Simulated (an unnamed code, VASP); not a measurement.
# Sb2Se3 in two plane-wave programs

Aim: how closely do two programs agree when they are given the same cell, functional and k mesh? The cell is taken from a series of runs on this material, whose earlier steps may have relaxed, scaled, displaced or heated it; both programs get it as it stands.

Program: the unnamed code. Level of theory: plane waves, with VASP 6.6.1 beside it; PBE, r2SCAN and PBE, spin-orbit coupling. Results are calculated unless marked as measured.

### Step 1. The structure

The cell holds 5 atoms: 3 Se and 2 Sb. Cell: a = 4.063 Å, b = 4.063 Å, c = 37.000 Å, α = 90.0°, β = 90.0°, γ = 120.0°. Vacuum lies along c.

### Step 2. The unnamed code: single point, PBE

The unnamed code runs on its PAW soft_1 files.

A single point takes one fixed geometry, so differences don't come from the geometry; what else differs is listed under the comparison.

input.yaml reads:

```yaml
crystal:
  lattice:
    - [4.0634055082, 0.0, 0.0]
    - [-2.0317027541, 3.519012396, 0.0]
    - [0.0, 0.0, 37.0]
  atoms:
    - { symbol: Se, position: [0.0, 0.0, 0.5] }
    - { symbol: Sb, position: [0.3333333333, 0.6666666667, 0.5511895415] }
    - { symbol: Sb, position: [0.6666666667, 0.3333333333, 0.4488104585] }
    - { symbol: Se, position: [0.6666666667, 0.3333333333, 0.5932210228] }
    - { symbol: Se, position: [0.3333333333, 0.6666666667, 0.4067789772] }
  periodic: [true, true, false]
kpoints:
  mp_grid: { grid: [6, 6, 1] }
  band_path:
    path:
      - [0, 0, 0]
      - [0.5, 0, 0]
      - [0.3333333333333, 0.3333333333333, 0]
      - [0, 0, 0]
    npoints: 10
hamiltonian:
  xc: pbe
  pseudopotentials: { kind: paw, paw: { folder: soft_1 } }
scf:
  occupations: { method: fermi_dirac, width: 0.02 }
  n_extra_bands: 5
output:
  eigenvalues: true
  forces: true
  stress: true
  write_density: true
  write_potential: true
  elf: true
  volumetric_format: npy
```

Run with:

```
$ dft run input.yaml --threads 4 --pin off --max-ram 17510MiB --backend cpu --events-out ev --progress --plain --runs-dir out
```

Numbers of over 12 decimals in the logs are rounded to 6 here.

The log of the run:

```text
scf.n_extra_bands = 5 over 39 filled bands (N_el = 78.0): the run solves 44 bands
Engine: dft, aarch64-unknown-linux-gnu
Pseudopotentials: kind: paw
Pseudopotential: Se, paw, valence charge 16, recommended cutoff 420 eV (normal), soft_1/Se.paw
Pseudopotential: Sb, paw, valence charge 15, recommended cutoff 420 eV (normal), soft_1/Sb.paw
Functional definition: PBE
  parameter kappa = 0.804
  parameter beta = 0.066725
  exchange = pbe_x(kappa = kappa, mu = beta*pi^2/3)
  correlation = pbe_c(beta = beta)
Crystal: 5 atoms, lattice volume = 529.069 Å³
Basis set: ecut = 420 eV, 10299 PW (Γ), exchange–correlation on 60×60×500 points (8 copies of the dense FFT grid, shifted against one another)
Bands: 44, of which v1, the nominal top of the filled ones, is band 39 counted from 1 (38 counted from 0)
Symmetry: 12 space group operations
Space group: P-3m1 (ITA 164), of the structure as read, at distance tolerance 8.1e-5 Å
k-points: 7 of 36
Non-local potential: Se, projectors of the file, l = 0: 2, l = 1: 2, l = 2: 3, l = 3: 1
Non-local potential: Sb, projectors of the file, l = 0: 2, l = 1: 2, l = 2: 2, l = 3: 1
PAW form: soft (Blöchl's): semilocal exchange-correlation on the pseudo side does not see the compensation charge
PAW one-centre angular grid: Se, 590 points (default); XC on 64 Gauss nodes
PAW one-centre angular grid: Sb, 590 points (default); XC on 64 Gauss nodes
Initial density: superposition of atomic densities (neutral atoms: chi_scale 0, normalization atom)
Initial wavefunctions: pseudopotential atomic-orbital guess
Functional: x = pbe(κ = 0.804, μ = 0.219515), c = pbe(β = 0.066725)
SCF iter   1: F=—  HF=-29378.300282 eV  |F-HF|=—  |Δ(HF+E_count)|=         —  Δρ=1.44e-2  dr2=2.54e0  ethr=3.10e-3  ⟨swp⟩=16.7  Hψ=1609  notcnv=0
preconditioner: auto → Resta (q_TF=auto, 1.983 Å⁻¹)  ε∞=2.1  [insulator: Δε(μ)=1.047 eV  Ē_g=8.279 eV  σ=0.020 eV  W_gap=1.00  n_scr=88 (ndim 8)  ℏωp=8.5 eV  f_vac=0.719  D(μ)=0.00/eV (n_scr^D=0)  ε∞_Penn≈2.1  vacuum switching on, ρ_ref=5.0e-3 e/Å³]
SCF iter   2: F=—  HF=-29377.838556 eV  |F-HF|=—  |Δ(HF+E_count)|=   4.62e-1  Δρ=6.70e-3  dr2=1.25e0  ethr=3.10e-3  ⟨swp⟩=4.1  Hψ=559  notcnv=0  defer=6
SCF iter   3: F=—  HF=-29377.784443 eV  |F-HF|=—  |Δ(HF+E_count)|=   5.41e-2  Δρ=5.19e-3  dr2=7.11e-1  ethr=1.60e-3  ⟨swp⟩=3.6  Hψ=476  notcnv=0  defer=6
SCF iter   4: F=—  HF=-29377.719650 eV  |F-HF|=—  |Δ(HF+E_count)|=   6.48e-2  Δρ=2.64e-3  dr2=9.10e-2  ethr=9.12e-4  ⟨swp⟩=2.7  Hψ=457  notcnv=0  defer=6
SCF iter   5: F=—  HF=-29377.711819 eV  |F-HF|=—  |Δ(HF+E_count)|=   7.83e-3  Δρ=8.13e-4  dr2=8.77e-3  ethr=1.17e-4  ⟨swp⟩=3.0  Hψ=442  notcnv=0  defer=6
SCF iter   6: F=—  HF=-29377.711286 eV  |F-HF|=—  |Δ(HF+E_count)|=   5.33e-4  Δρ=1.58e-4  dr2=2.83e-4  ethr=1.12e-5  ⟨swp⟩=2.1  Hψ=398  notcnv=0  defer=6
SCF iter   7: F=—  HF=-29377.711305 eV  |F-HF|=—  |Δ(HF+E_count)|=   1.95e-5  Δρ=3.64e-5  dr2=7.86e-6  ethr=3.63e-7  ⟨swp⟩=3.1  Hψ=510  notcnv=0  defer=6
SCF iter   8: F=—  HF=-29377.711283 eV  |F-HF|=—  |Δ(HF+E_count)|=   2.20e-5  Δρ=6.31e-6  dr2=2.91e-7  ethr=1.01e-8  ⟨swp⟩=3.0  Hψ=597  notcnv=0  defer=6
SCF iter   9: F=-29377.711283 eV  HF=-29377.711283 eV  |F-HF|=6.44e-9  |Δ(HF+E_count)|=   2.32e-7  Δρ=2.14e-6  dr2=2.83e-8  ethr=1.28e-10  ⟨swp⟩=22.9  Hψ=3041  notcnv=0
SCF 1 converged in 9 iterations: F = -29377.711283 eV  dr2 = 2.83e-8
  Residual-converged pass: ⟨swp⟩=1.1  Hψ=337  notcnv=0  max |occ|·‖R‖ = 7.0e-9 eV (tolerance 1.0e-8 eV)  dr2=2.83e-8  dr2_onsite=9.84e-9  max |Δocc| = 1.7e-16
  greatest PAW one-centre occupation: 1.000 electrons in one spin orbital (limit 2), on the Se atom at site 4 (counted from 0), in its partial waves of l = 2
NSCF: frozen V_eff on 31 k-points
SCF converged after 9 iterations
Free energy (F): -29377.711283 eV
Harris-Foulkes:  -29377.711283 eV  (|F-HF|=6.44e-9)
Internal energy: -29377.711283 eV  (E = F + TS)
E sigma→0 (E₀):  -29377.711283 eV
Fermi energy:    -5.272034 eV
--- Per-component energies (eV) ---
  E_band       = -2581.709119
  E_kinetic    = 651.413207
  E_local      = -254509.798415  (includes V_loc(G=0)·N_el)
  E_nonlocal   = -286.961837
  E_hartree    = 126641.380135
  E_xc         = -453.381394
  E_vxc        = -452.501142  (∫ρ·V_xc dr)
  E_paw        = -15470.325697  (= ΣΔE_a)
  E_vpaw       = -1266.610317  (= ΣTr[D̂ρ^β])
  E_aug_tail   = -0.000847  (compensation charges beyond the density's cutoff)
  E_ewald      = 114049.963565
  E_smearing   = -0.000000  (= −TS)
  E_closure    = 0.000000  (closes the sum)
  Σ components = -29377.711283   (vs F -29377.711283, Δ=0.00e0)
--- Forces (eV/Å), atoms counted from 1 ---
  atom   1  Se     0.00000000     0.00000000     0.00000000
  atom   2  Sb     0.00000000    -0.00000000    -0.00029967
  atom   3  Sb     0.00000000     0.00000000     0.00029967
  atom   4  Se     0.00000000     0.00000000    -0.00019695
  atom   5  Se     0.00000000    -0.00000000     0.00019695
  max |Σ_I F_I| component: 2.31e-18 eV/Å
--- 2D stress c σ (N/m, compression-positive) ---
       -0.019737       0.000000       0.000000
       -0.000000      -0.019737      -0.000000
        0.000000       0.000000       0.000000
  P = ½ c Tr σ = -0.0197 N/m
--- Band table (eV; the first three rows and the last of 7) ---
  k-point 0: bands = [... 35 lower, -6.6108, -6.6108, -6.4926, -5.8558, -4.9514, -3.9276, -3.9276, -3.1053, ... 1 higher]
  k-point 1: bands = [... 35 lower, -7.2573, -6.5202, -5.9901, -5.6288, -4.2432, -3.5611, -3.4731, -3.0287, ... 1 higher]
  k-point 2: bands = [... 35 lower, -7.3268, -7.0566, -6.6704, -5.7282, -4.2235, -3.2468, -2.9513, -2.3664, ... 1 higher]
  k-point 6: bands = [... 35 lower, -8.2563, -7.3234, -6.0367, -6.0367, -3.6336, -2.7914, -2.7914, -1.5313, ... 1 higher]
```

The job ended after 6 s (4 threads of Arm Neoverse V2, shared host; peak memory 1 GiB).

### Step 3. VASP: single point, PBE

The same cell, functional, mesh and smearing now go to VASP, with its own data sets.

Lines of VASP's logs that name or quote its potential files are left out.

INCAR reads:

```
SYSTEM = Sb2Se3
PREC = Accurate
ENCUT = 400
EDIFF = 1E-06
NELM = 120
ISMEAR = -1
SIGMA = 0.02
LREAL = .FALSE.
ALGO = Normal
GGA = PE
NBANDS = 20
LORBIT = 11
LWAVE = .FALSE.
LCHARG = .FALSE.
ISIF = 2
LDIPOL = .TRUE.
IDIPOL = 3
DIPOL = 0.5 0.5 0.5
LVHAR = .TRUE.
LASPH = .TRUE.
GGA_COMPAT = .FALSE.
EFERMI = MIDGAP
NELMDL = -8
KPAR = 2
```

POSCAR reads:

```
Sb2Se3
1.0
    4.0634055082      0.0000000000      0.0000000000
   -2.0317027541      3.5190123960      0.0000000000
    0.0000000000      0.0000000000     37.0000000000
Se Sb
3 2
Direct
    1.0000000000      0.0000000000      0.5000000000
    0.6666666666      0.3333333334      0.5932210228
    0.3333333333      0.6666666667      0.4067789772
    0.3333333333      0.6666666667      0.5511895415
    0.6666666666      0.3333333334      0.4488104585
```

KPOINTS reads:

```
Automatic mesh
0
Gamma
6 6 1
0 0 0
```

PAW data sets: Se and Sb (PBE family, release 64).

Run with:

```
$ mpirun -np 2 vasp_std
```

The log of the run:

```text
[banner, memory and clock lines left out]
running    2 mpi-ranks, on    1 nodes
 distrk:  each k-point on    1 cores,    2 groups
 distr:  one band on    1 cores,    1 groups

 POSCAR found type information on POSCAR SeSb
 POSCAR found :  2 types and       5 ions
 LDA part: xc-table for (Slater+PW92), standard interpolation
 POSCAR, INCAR and KPOINTS ok, starting setup
 FFT: planning ... GRIDC
 FFT: planning ... GRID_SOFT
 FFT: planning ... GRID
 WAVECAR not read
 entering main loop
       N       E                     dE             d eps       ncg     rms          rms(c)
DAV:   1     0.200517192559E+03    0.20052E+03   -0.70765E+03   280   0.774E+02
DAV:   2     0.101569208837E+02   -0.19036E+03   -0.18540E+03   456   0.156E+02
DAV:   3    -0.195363782190E+02   -0.29693E+02   -0.29345E+02   332   0.726E+01
DAV:   4    -0.206493908855E+02   -0.11130E+01   -0.11043E+01   364   0.174E+01
DAV:   5    -0.206713812355E+02   -0.21990E-01   -0.21915E-01   352   0.238E+00
DAV:   6    -0.206721988796E+02   -0.81764E-03   -0.81759E-03   392   0.444E-01
DAV:   7    -0.206722213739E+02   -0.22494E-04   -0.22494E-04   380   0.689E-02
DAV:   8    -0.206722217389E+02   -0.36505E-06   -0.36485E-06   356   0.714E-03    0.561E+00
DAV:   9    -0.200939871983E+02    0.57823E+00   -0.16612E+00   296   0.546E+00    0.375E+00
DAV:  10    -0.200949870835E+02   -0.99989E-03   -0.31301E-01   312   0.336E+00    0.125E+00
DAV:  11    -0.200976454120E+02   -0.26583E-02   -0.61578E-02   308   0.147E+00    0.514E-01
DAV:  12    -0.200977546604E+02   -0.10925E-03   -0.70024E-03   308   0.474E-01    0.277E-01
DAV:  13    -0.200981092873E+02   -0.35463E-03   -0.10655E-03   324   0.203E-01    0.794E-02
DAV:  14    -0.200981081364E+02    0.11509E-05   -0.46809E-04   312   0.122E-01    0.239E-02
DAV:  15    -0.200981279594E+02   -0.19823E-04   -0.62885E-05   316   0.479E-02    0.136E-02
DAV:  16    -0.200981439613E+02   -0.16002E-04   -0.15647E-05   316   0.222E-02    0.492E-03
DAV:  17    -0.200981509426E+02   -0.69814E-05   -0.19228E-06   220   0.825E-03    0.230E-03
DAV:  18    -0.200981563992E+02   -0.54566E-05   -0.26333E-07   180   0.296E-03    0.133E-03
DAV:  19    -0.200981622549E+02   -0.58557E-05   -0.14667E-07   180   0.189E-03    0.431E-04
DAV:  20    -0.200981692226E+02   -0.69677E-05   -0.20358E-07   228   0.149E-03    0.768E-04
DAV:  21    -0.200981715033E+02   -0.22807E-05   -0.33964E-08   180   0.704E-04    0.528E-04
DAV:  22    -0.200981729331E+02   -0.14298E-05   -0.41280E-08   176   0.621E-04    0.161E-04
DAV:  23    -0.200981732587E+02   -0.32564E-06   -0.10775E-08   164   0.394E-04
   1 F= -.20098173E+02 E0= -.20098173E+02  d E =-.616758E-08
```

From OUTCAR (step 3):

```text
ion  position               nearest neighbor table
   1  0.000  0.000  0.500-   4 3.02   5 3.02   5 3.02   4 3.02   4 3.02   5 3.02
   2  0.667  0.333  0.593-   4 2.81   4 2.81   4 2.81
   3  0.333  0.667  0.407-   5 2.81   5 2.81   5 2.81
   4  0.333  0.667  0.551-   2 2.81   2 2.81   2 2.81   1 3.02   1 3.02   1 3.02
   5  0.667  0.333  0.449-   3 2.81   3 2.81   3 2.81   1 3.02   1 3.02   1 3.02

  LATTYP: Found a hexagonal cell.
 ALAT       =     4.0634055082
 C/A-ratio  =     9.1056627071

 Subroutine GETGRP returns: Found 12 space group operations
 (whereof 12 operations were pure point group operations)

The static configuration has the point symmetry D_3d.

 Found      7 irreducible k-points:

   k-points           NKPTS =      7   k-points in BZ     NKDIM =      7   number of bands    NBANDS=     20

   dimension x,y,z NGX =    28 NGY =   28 NGZ =  250
   dimension x,y,z NGXF=    56 NGYF=   56 NGZF=  500

   ENCUT  =  400.0 eV  29.40 Ry    5.42 a.u.   6.63  6.63 60.34*2*pi/ulx,y,z

   NELECT =      28.0000    total number of electrons

 k-points in reciprocal lattice and weights: Automatic mesh
   0.00000000  0.00000000  0.00000000       0.028
   0.16666667  0.00000000  0.00000000       0.167
   0.33333333  0.00000000  0.00000000       0.167
   0.50000000  0.00000000  0.00000000       0.083
   0.16666667  0.16666667  0.00000000       0.167
   0.33333333  0.16666667  0.00000000       0.333
   0.33333333  0.33333333  0.00000000       0.056

 dipolmoment           0.000000      0.000000     -0.000000 electrons x Angstroem

 average (electrostatic) potential at core
       1 -60.7634       2 -60.8762       3 -60.8762       4 -96.0335       5 -96.0335

 E-fermi :  -2.6698

 k-point     1 :       0.0000    0.0000    0.0000
  band No.  band energies     occupation
    ...
     10      -4.4137      2.00000
     11      -4.0023      2.00000
     12      -4.0023      2.00000
     13      -3.8789      2.00000
     14      -3.2599      2.00000
     15      -2.3565      0.00000
     16      -1.3228      0.00000
     17      -1.3228      0.00000
     18      -0.4914      0.00000
     19      -0.2655      0.00000
    ...

 k-point     2 :       0.1667    0.0000    0.0000
  band No.  band energies     occupation
    ...
     10      -4.7446      2.00000
     11      -4.6480      2.00000
     12      -3.9119      2.00000
     13      -3.3783      2.00000
     14      -3.0191      2.00000
     15      -1.6479      0.00000
     16      -0.9552      0.00000
     17      -0.8720      0.00000
     18      -0.4255      0.00000
     19       0.1335      0.00000
    ...

 k-point     3 :       0.3333    0.0000    0.0000
  band No.  band energies     occupation
    ...
     10      -5.2910      2.00000
     11      -4.7127      2.00000
     12      -4.4485      2.00000
     13      -4.0622      2.00000
     14      -3.1221      2.00000
     15      -1.6239      0.00000
     16      -0.6390      0.00000
     17      -0.3502      0.00000
     18       0.2375      0.00000
     19       0.8030      0.00000
    ...

  Total       -0.0741353     -0.0741353     -0.0498268     -0.0000000      0.0000000      0.0000000
  in kB       -0.2245034     -0.2245034     -0.1508903     -0.0000000      0.0000000      0.0000000
  external PRESSURE =      -0.1999657 kB  Pullay stress =       0.0000000 kB

  energy-cutoff  :      400.00
  volume of cell :      529.07
      direct lattice vectors                 reciprocal lattice vectors
     4.063405508  0.000000000  0.000000000     0.246098992  0.142085319  0.000000000
    -2.031702754  3.519012396  0.000000000     0.000000000  0.284170639  0.000000000
     0.000000000  0.000000000 37.000000000     0.000000000  0.000000000  0.027027027

 POSITION                                       TOTAL-FORCE (eV/Angst)
 -----------------------------------------------------------------------------------
      0.00000      0.00000     18.50000         0.000000      0.000000      0.000000
      2.03170      1.17300     21.94918        -0.000000      0.000000      0.010451
     -0.00000      2.34601     15.05082         0.000000     -0.000000     -0.010451
     -0.00000      2.34601     20.39401        -0.000000     -0.000000     -0.026337
      2.03170      1.17300     16.60599        -0.000000      0.000000      0.026337
 -----------------------------------------------------------------------------------
    total drift:                                0.000000     -0.000000     -0.000000

  FREE ENERGIE OF THE ION-ELECTRON SYSTEM (eV)
  ---------------------------------------------------
  free  energy   TOTEN  =       -20.0981732587 eV

  energy  without entropy=      -20.0981732526  energy(sigma->0) =      -20.09817326

 vacuum level on the upper side and lower side of the slab         2.609         2.609

 total charge
# of ion       s       p       d       tot
------------------------------------------
    1        1.477   2.289   0.028   3.794
    2        1.487   2.255   0.022   3.764
    3        1.487   2.255   0.022   3.764
    4        1.320   0.891   0.057   2.268
    5        1.320   0.891   0.057   2.268
--------------------------------------------------
tot          7.090   8.580   0.187  15.857

[... 3 further parts left out ...]
```

### Step 4. Differences

Known differences besides the potentials themselves: the unnamed code cuts the interaction across the vacuum, VASP repeats the sheet with a dipole correction (LDIPOL); the data sets hold 78 valence electrons in the unnamed code (on its PAW soft_1 files) and 28 in VASP; the cutoff is 420 eV in the unnamed code and 400 eV in VASP. Total energies have different zeros and are not compared.

Compared:

| quantity | unnamed code | VASP | difference |
| --- | --- | --- | --- |
| gap on the k mesh (eV) | 0.677 | 0.663 | +0.015 |

The largest component of a force difference here is 26 meV/Å. A gap on the mesh is an upper bound, since the band edges may lie between its points. Where the cell holds vacuum, a pressure given here is an average over it and none of the material.

### Step 5. VASP: single point, r2SCAN

A single point takes one fixed geometry, so differences don't come from the geometry; what else differs is listed under the comparison.

INCAR reads:

```
SYSTEM = Sb2Se3
PREC = Accurate
ENCUT = 440
EDIFF = 1E-06
NELM = 120
ISMEAR = 0
SIGMA = 0.01
LREAL = .FALSE.
ALGO = Normal
METAGGA = R2SCAN
LASPH = .TRUE.
NBANDS = 20
LORBIT = 11
LWAVE = .FALSE.
LCHARG = .FALSE.
ISIF = 2
LDIPOL = .TRUE.
IDIPOL = 3
DIPOL = 0.5 0.5 0.5
LVHAR = .TRUE.
GGA_COMPAT = .FALSE.
EFERMI = MIDGAP
NELMDL = -8
LMIXTAU = .TRUE.
KPAR = 2
```

POSCAR is that of step 3.

KPOINTS is that of step 3.

Run with:

```
$ mpirun -np 2 vasp_std
```

The log of the run:

```text
[banner, memory and clock lines left out]
running    2 mpi-ranks, on    1 nodes
[...]
|                                                                             |
|               ----> ADVICE to this user running VASP <----                  |
|                                                                             |
|     You enforced a specific xc type in the INCAR file but a different       |
|     [... a line on the potential file left out ...]
|     I HOPE YOU KNOW WHAT YOU ARE DOING!                                     |
|                                                                             |

 LDA part: xc-table for (None), standard interpolation
 POSCAR, INCAR and KPOINTS ok, starting setup
[...]
entering main loop
       N       E                     dE             d eps       ncg     rms          rms(c)
DAV:   1     0.127527615631E+03    0.12753E+03   -0.77002E+03   280   0.850E+02
DAV:   2    -0.697786705656E+02   -0.19731E+03   -0.19358E+03   456   0.163E+02
DAV:   3    -0.999106954689E+02   -0.30132E+02   -0.29710E+02   328   0.752E+01
DAV:   4    -0.101031935447E+03   -0.11212E+01   -0.11145E+01   356   0.174E+01
[...]
DAV:  93    -0.955883044726E+02    0.22855E-03   -0.19522E-05   284   0.494E-02    0.301E-02
DAV:  94    -0.955891371678E+02   -0.83270E-03   -0.27471E-04   280   0.181E-01    0.297E-02
DAV:  95    -0.955891372239E+02   -0.56126E-07   -0.15274E-06   316   0.812E-03
   1 F= -.95589137E+02 E0= -.95589137E+02  d E =0.000000E+00
```

From OUTCAR (step 5):

```text
  Total       -0.9166558     -0.9166558     -0.8113823     -0.0000000      0.0000000      0.0000000
  in kB       -2.7759024     -2.7759024     -2.4571033     -0.0000000      0.0000000      0.0000000
  external PRESSURE =      -2.6696361 kB  Pullay stress =       0.0000000 kB

 POSITION                                       TOTAL-FORCE (eV/Angst)
 -----------------------------------------------------------------------------------
      0.00000      0.00000     18.50000         0.000000     -0.000000      0.000000
      2.03170      1.17300     21.94918        -0.000000      0.000000     -0.167355
     -0.00000      2.34601     15.05082         0.000000     -0.000000      0.167355
     -0.00000      2.34601     20.39401        -0.000000      0.000000      0.074844
      2.03170      1.17300     16.60599         0.000000     -0.000000     -0.074844
 -----------------------------------------------------------------------------------
    total drift:                                0.000000     -0.000000     -0.000000

  FREE ENERGIE OF THE ION-ELECTRON SYSTEM (eV)
  ---------------------------------------------------
  free  energy   TOTEN  =       -95.5891372239 eV

  energy  without entropy=      -95.5891372239  energy(sigma->0) =      -95.58913722

[... 1 part as in an earlier step ...]

[... 2 further parts left out ...]
[key lines of the parts left out:]
E-fermi :  -2.7876
```

(Part 1 of 2 ends here.)

[Lines on the potential files, build, host, timing and source positions are cut from VASP's logs without a mark.]

[Logs are printed without paths, hosts, clocks, repeated set-up lines and the standing remarks that a program may print on its own settings, such as how far it seeks lower states.]

[Hosts, paths, dates, database ids (printed as entryN), source tags and the programs' standing remarks are cut or masked in the printed files.]

[VASP runs that did not converge can be left out without a line of their own.]
